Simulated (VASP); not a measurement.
# TlBi (relaxed from the NiAs type structure, space group P6_3/mmc): computed properties

Method: PBEsol GGA, VASP's PBE PAW potentials (set 64) (plane waves; VASP).

space group: P6_3/mmc (194)
cell: a = b = 3.5007 Å, c = 11.2113 Å, α = β = 90.00°, γ = 120.00°
volume per atom: 29.75 Å^3/atom
band gap (over mesh and band path): none (metal, semimetal or under 0.01 eV)
density: 11.54 g/cm³

```cif
data_Bi2Tl2
_chemical_formula_sum 'Tl2 Bi2'
_space_group_name_H-M_alt 'P 1'
_space_group_IT_number 1
_cell_length_a 3.50066
_cell_length_b 3.50066
_cell_length_c 11.21131
_cell_angle_alpha 90.000
_cell_angle_beta 90.000
_cell_angle_gamma 120.000
loop_
_space_group_symop_operation_xyz
  'x, y, z'
loop_
_atom_site_label
_atom_site_type_symbol
_atom_site_fract_x
_atom_site_fract_y
_atom_site_fract_z
_atom_site_occupancy
Tl1 Tl 0.00000 0.00000 0.00000 1
Tl2 Tl 0.00000 0.00000 0.50000 1
Bi1 Bi 0.33333 0.66667 0.25000 1
Bi2 Bi 0.66667 0.33333 0.75000 1
```

Unless said otherwise, spin-orbit coupling is left out, though it shifts the bands of the heavy elements here.

The structure was generated: TlBi was put into the NiAs type type (P6_3/mmc), which need not be its known phase. It was relaxed first, which took it far from the usual NiAs type: the cell shrank in the plane and stretched along c, into a nearly close-packed stacking of alternating Tl and Bi layers. Symmetry was kept, so distortions that lower it aren't found.
